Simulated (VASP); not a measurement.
# PW (Fm-3m) in VASP: single point with PBE

Aim: the single point of PW with PBE.

Program: VASP 6.6.1. These are calculated values, not measurements. Logs are shortened: lines on timing, memory, paths and dates and some standing lists are left out, and cuts for length are marked.

## 1. The cell of the first run

The structure is cubic, space group Fm-3m (No. 225). The conventional cell has a = 4.966 Å, b = 4.966 Å, c = 4.966 Å, α = 90.00°, β = 90.00°, γ = 90.00°. W (site symmetry m-3m) has 6 P at 2.48 Å within 3.3 Å. Within 3.3 Å of P (site symmetry m-3m) lie 6 W at 2.48 Å.

## 2. Single point, PBE

POSCAR reads:

```
PW
1.0
    0.0000000000      2.4828567913      2.4828567913
    2.4828567913      0.0000000000      2.4828567913
    2.4828567913      2.4828567913      0.0000000000
W P
1 1
Direct
    0.5000000000      0.5000000000      0.5000000000
    0.0000000000      0.0000000000      0.0000000000
```

INCAR.step1 reads:

```
SYSTEM = PW
  ALGO = Normal
  EDIFF = 1E-6
  ENCUT = 400
  GGA = PE
  GGA_COMPAT = .False.
  ISIF = 2
  ISMEAR = 0
  LASPH = .True.
  LCHARG = .True.
  LMAXMIX = 4
  LORBIT = 11
  LREAL = .False.
  LWAVE = .False.
  NBANDS = 16
  NEDOS = 2001
  NELM = 120
  PREC = Accurate
  SIGMA = 0.05
```

KPOINTS.step1 reads:

```
k-points
0
Gamma
  12 12 12
  0 0 0
```

INCAR.step2 reads:

```
SYSTEM = PW
  ALGO = Normal
  EDIFF = 1E-6
  ENCUT = 400
  GGA = PE
  GGA_COMPAT = .False.
  ICHARG = 11
  ISIF = 2
  ISMEAR = -5
  LASPH = .True.
  LCHARG = .False.
  LMAXMIX = 4
  LORBIT = 11
  LREAL = .False.
  LWAVE = .False.
  NEDOS = 1001
  NELM = 120
  PREC = Accurate
  SIGMA = 0.05
```

KPOINTS.step2 reads:

```
k-points
0
Gamma
  18 18 18
  0 0 0
```

Potentials or basis: VASP PAW PBE potentials, release 64 (W_sv, P).

On the command line:

```sh
$ cat potpaw_PBE.64/W_sv/POTCAR potpaw_PBE.64/P/POTCAR > POTCAR
$ cp INCAR.step1 INCAR
$ cp KPOINTS.step1 KPOINTS
$ mpirun -np 1 vasp_std > vasp.out
$ cp INCAR.step2 INCAR
$ cp KPOINTS.step2 KPOINTS
$ mpirun -np 1 vasp_std > vasp.out
```

OUTCAR:

```text
SYSTEM = PW
   EDIFF = 1E-6
   ENCUT = 400
   GGA = PE
   ICHARG = 11
   ISIF = 2
   ISMEAR = -5
   LASPH = .True.
   LORBIT = 11
   LREAL = .False.
   NELM = 120
   PREC = Accurate

 ion  position               nearest neighbor table
   1  0.500  0.500  0.500-   2 2.48   2 2.48   2 2.48   2 2.48   2 2.48   2 2.48
   2  0.000  0.000  0.000-   1 2.48   1 2.48   1 2.48   1 2.48   1 2.48   1 2.48

  LATTYP: Found a face centered cubic cell.
 ALAT       =     4.9657135826

  Lattice vectors:

 A1 = (   0.0000000000,   2.4828567913,   2.4828567913)
 A2 = (   2.4828567913,   0.0000000000,   2.4828567913)
 A3 = (   2.4828567913,   2.4828567913,   0.0000000000)

Analysis of symmetry for initial positions (statically):
=====================================================================
 Subroutine PRICEL returns:
 Original cell was already a primitive cell.

 Routine SETGRP: Setting up the symmetry group for a
 face centered cubic supercell.

 Subroutine GETGRP returns: Found 48 space group operations
 (whereof 48 operations were pure point group operations)
 out of a pool of 48 trial point group operations.

The static configuration has the point symmetry O_h .

Analysis of symmetry for dynamics (positions and initial velocities):
=====================================================================
 Subroutine PRICEL returns:
 Original cell was already a primitive cell.

 Routine SETGRP: Setting up the symmetry group for a
 face centered cubic supercell.

 Subroutine GETGRP returns: Found 48 space group operations
 (whereof 48 operations were pure point group operations)
 out of a pool of 48 trial point group operations.

The dynamic configuration has the point symmetry O_h .

 Subroutine INISYM returns: Found 48 space group operations
 (whereof 48 operations are pure point group operations),
 and found     1 'primitive' translations

----------------------------------------------------------------------------------------

                                     Primitive cell

  volume of cell :      30.6115

  direct lattice vectors                    reciprocal lattice vectors
     0.000000000  2.482856791  2.482856791    -0.201380926  0.201380926  0.201380926
     2.482856791  0.000000000  2.482856791     0.201380926 -0.201380926  0.201380926
     2.482856791  2.482856791  0.000000000     0.201380926  0.201380926 -0.201380926

  length of vectors
     3.511289748  3.511289748  3.511289748     0.348801996  0.348801996  0.348801996

  position of ions in fractional coordinates (direct lattice)
     0.500000000  0.500000000  0.500000000
     0.000000000  0.000000000  0.000000000

  ion indices of the primitive-cell ions
   primitive index   ion index
                 1           1
                 2           2

----------------------------------------------------------------------------------------

 KPOINTS: k-points

Automatic generation of k-mesh.
 Grid dimensions read from file:
 generate k-points for:   18   18   18

 Generating k-lattice:

  Cartesian coordinates                     Fractional coordinates (reciprocal lattice)
    -0.011187829  0.011187829  0.011187829     0.055555556  0.000000000  0.000000000
     0.011187829 -0.011187829  0.011187829     0.000000000  0.055555556  0.000000000
     0.011187829  0.011187829 -0.011187829     0.000000000  0.000000000  0.055555556

  Length of vectors
     0.019377889  0.019377889  0.019377889

  Shift w.r.t. Gamma in fractional coordinates (k-lattice)
     0.000000000  0.000000000  0.000000000

 TETIRR: Found    806 inequivalent tetrahedra from    34992

 Subroutine IBZKPT returns following result:
 ===========================================

 Found    195 irreducible k-points:

 Following reciprocal coordinates:
            Coordinates               Weight
  0.000000  0.000000  0.000000      1.000000
  0.055556  0.000000  0.000000      8.000000
  0.111111  0.000000  0.000000      8.000000
  0.166667  0.000000  0.000000      8.000000
  0.222222  0.000000  0.000000      8.000000
  0.277778  0.000000  0.000000      8.000000
[... 16 lines left out ...]
 -0.277778  0.055556  0.000000     24.000000
 -0.222222  0.055556  0.000000     24.000000
 [... further k-points ...]
   k-points           NKPTS =    195   k-points in BZ     NKDIM =    195   number of bands    NBANDS=     13
   number of dos      NEDOS =   1001   number of ions     NIONS =      2
   total plane-waves  NPLWV =  13824
   dimension x,y,z NGX =    24 NGY =   24 NGZ =   24
   dimension x,y,z NGXF=    48 NGYF=   48 NGZF=   48
   ions per type =               1   1
   NGX,Y,Z   is equivalent  to a cutoff of  11.36, 11.36, 11.36 a.u.
   NGXF,Y,Z  is equivalent  to a cutoff of  22.73, 22.73, 22.73 a.u.
 SYSTEM =  PW
   PREC   = accura    normal or accurate (medium, high low for compatibility)
   ISTART =      0    job   : 0-new  1-cont  2-samecut
   ICHARG =     11    charge: 1-file 2-atom 10-const
   ISPIN  =      1    spin polarized calculation?
   LNONCOLLINEAR =      F non collinear calculations
   LSORBIT =      F    spin-orbit coupling
   LASPH  =      T    aspherical Exc in radial PAW
   ENCUT  =  400.0 eV  29.40 Ry    5.42 a.u.   5.73  5.73  5.73*2*pi/ulx,y,z
   NELM   =    120;   NELMIN=  2; NELMDL=  0     # of ELM steps
   EDIFF  = 0.1E-05   stopping-criterion for ELM
   LREAL  =      F    real-space projection
   EDIFFG = 0.1E-04   stopping-criterion for IOM
   NSW    =      0    number of steps for IOM
   IBRION =     -1    ionic relax: 0-MD 1-quasi-New 2-CG
   NFREE  =      0    steps in history (QN), initial steepest desc. (CG)
   ISIF   =      2    stress and relaxation
   ISYM   =      2    0-nonsym 1-usesym 2-fastsym
   POTIM  = 0.5000    time-step for ionic-motion
   TEBEG  =    0.0;   TEEND  =   0.0 temperature during run
   PSTRESS=    0.0 pullay stress
   NELECT =      19.0000    total number of electrons
   NUPDOWN=      -1.0000    fix difference up-down
   EMIN   =  10.00;   EMAX   =-10.00  energy-range for DOS
   EFERMI =   0.00;   METHOD = LEGACY
   ISMEAR =    -5;   SIGMA  =   0.05  broadening in eV -4-tet -1-fermi 0-gaus
   EFERMI_NEDOS =   21; number of points for ismear=-14 and -15
   IALGO  =     38    algorithm
   IMIX   =      4    mixing-type and parameters
     AMIX     =   0.40;   BMIX     =  1.00
     AMIX_MAG =   1.60;   BMIX_MAG =  1.00
  volume/ion in A,a.u.               =      15.31       103.29
  Fermi-wavevector in a.u.,A,eV,Ry     =   1.396468  2.638942 26.533037  1.950123
  Thomas-Fermi vector in A             =   2.519819
   LORBIT       =     11    0 simple, 1 ext, 2 COOP (PROOUT), +10 PAW based schemes
   GGA     = PE    functional components
   LHFCALC =     F    Hartree Fock is set to
   AEXX    =    0.0000 exact exchange contribution
   IVDW    =     0    specifies the selected vdW correction
   LEPSILON=     F    determine dielectric tensor
   LRPA    =     F    only Hartree local field effects (RPA)
 non-spin polarized calculation
 Fermi weights with tetrahedron method with Bloechl corrections
  energy-cutoff  :      400.00
  volume of cell :       30.61
 maximum number of plane-waves:       568

 number of electron      18.9999994 magnetization

 Free energy of the ion-electron system (eV)
  ---------------------------------------------------
  ext. energy  EPLUGINS =         0.00000000
  ---------------------------------------------------
  free energy    TOTEN  =       -17.53748967 eV

  energy without entropy =      -17.53748967  energy(sigma->0) =      -17.53748967

 E-fermi :  11.0222     XC(G=0): -12.4386

 val. band max:       11.0335851840   @ k =   0.5000   0.3889   0.0000
 cond. band min:      10.9956469978   @ k =  -0.4444   0.4444   0.1111
 fundamental gap:     -0.0379381861
 Fermi energy:        11.0222224798

 k-point     1 :       0.0000    0.0000    0.0000
  band No.  band energies     occupation
      1     -63.7706      2.00000
      2     -27.9632      2.00000
      3     -27.9632      2.00000
      4     -27.9632      2.00000
      5      -3.5904      2.00000
      6       8.4377      2.00000
      7       8.4377      2.00000
      8       8.4377      2.00000
      9       8.9822      2.00000
     10       8.9822      2.00000
     11      10.3860      2.00000
     12      10.3860      2.00000
     13      10.3860      2.01063

 k-point     2 :       0.0556    0.0000    0.0000
  band No.  band energies     occupation
      1     -63.7705      2.00000
      2     -27.9683      2.00000
      3     -27.9638      2.00000
      4     -27.9638      2.00000
      5      -3.5290      2.00000
      6       8.2165      2.00000
      7       8.3796      2.00000
      8       8.3796      2.00000
      9       8.7346      2.00000
     10       8.7346      2.00000
     11      10.3933      2.00000
     12      10.8262      1.88810
     13      10.8262      1.11772

 k-point     3 :       0.1111    0.0000    0.0000
  band No.  band energies     occupation
      1     -63.7700      2.00000
      2     -27.9828      2.00000
      3     -27.9657      2.00000
      4     -27.9657      2.00000
      5      -3.3467      2.00000
      6       7.6328      2.00000
      7       7.8877      2.00000
      8       7.8877      2.00000
      9       8.7736      2.00000
     10       8.7736      2.00000
     11      10.4143      2.00000
     12      11.6789     -0.28118
     13      11.6789     -0.00693
[... 305 lines left out ...]
 k-point    23 :      -0.2778    0.0556    0.0000
  band No.  band energies     occupation
      1     -63.7667      2.00000
      2     -28.0694      2.00000
      3     -27.9823      2.00000
      4     -27.9751      2.00000
      5      -1.9413      2.00000
      6       4.6783      2.00000
      7       6.0977      2.00000
      8       6.2745      2.00000
      9       9.8244      2.00000
     10      10.1520      2.00000
     11      11.0188      0.64495
     12      14.3689      0.00000
     13      15.7891      0.00000

 k-point    24 :      -0.2222    0.0556    0.0000
  band No.  band energies     occupation
      1     -63.7677      2.00000
      2     -28.0419      2.00000
      3     -27.9786      2.00000
      4     -27.9713      2.00000
      5      -2.4504      2.00000
      6       5.5629      2.00000
      7       6.4767      2.00000
      8       6.6908      2.00000
      9       9.3721      2.00000
     10       9.7354      2.00000
     11      10.7997      1.96146
     12      13.4060      0.00000
     13      14.6731      0.00000

 [... further k-points ...]
[... 5 lines left out ...]
  --------------------------------------------------------------------------------------
  -------------------------------------------------------------------------------------
  Total        0.0743023      0.0743023      0.0743023     -0.0000000      0.0000000     -0.0000000
  in kB        3.8889084      3.8889084      3.8889084     -0.0000000      0.0000000     -0.0000000
  external PRESSURE =       3.8889084 kB  Pullay stress =       0.0000000 kB

 VOLUME and BASIS-vectors are now :
 -----------------------------------------------------------------------------
  energy-cutoff  :      400.00
  volume of cell :       30.61
      direct lattice vectors                 reciprocal lattice vectors
     0.000000000  2.482856791  2.482856791    -0.201380926  0.201380926  0.201380926
     2.482856791  0.000000000  2.482856791     0.201380926 -0.201380926  0.201380926
     2.482856791  2.482856791  0.000000000     0.201380926  0.201380926 -0.201380926

 POSITION                                       TOTAL-FORCE (eV/Angst)
 -----------------------------------------------------------------------------------
      2.48286      2.48286      2.48286        -0.000000      0.000000      0.000000
      0.00000      0.00000      0.00000         0.000000     -0.000000      0.000000
 -----------------------------------------------------------------------------------
    total drift:                               -0.000000     -0.000000      0.000000

  FREE ENERGIE OF THE ION-ELECTRON SYSTEM (eV)
  ---------------------------------------------------
  free  energy   TOTEN  =       -17.5374896722 eV

  energy  without entropy=      -17.5374896722  energy(sigma->0) =      -17.53748967

 total charge

# of ion       s       p       d       tot
------------------------------------------
    1        2.303   6.223   3.489  12.015
    2        1.006   1.531   0.000   2.537
--------------------------------------------------
tot          3.308   7.754   3.489  14.551
```

Run time: 71 s. Hardware: 1 thread of Intel Xeon 8259CL, shared host; peak memory 0.18 GiB.

What came out:

```
Valence electrons inside the program's atomic spheres : W 12.02; P 2.54
```

Caveat: the highest band is partly filled, so the run has too few bands; spin-orbit coupling is left out, which moves the levels of the heavy elements.
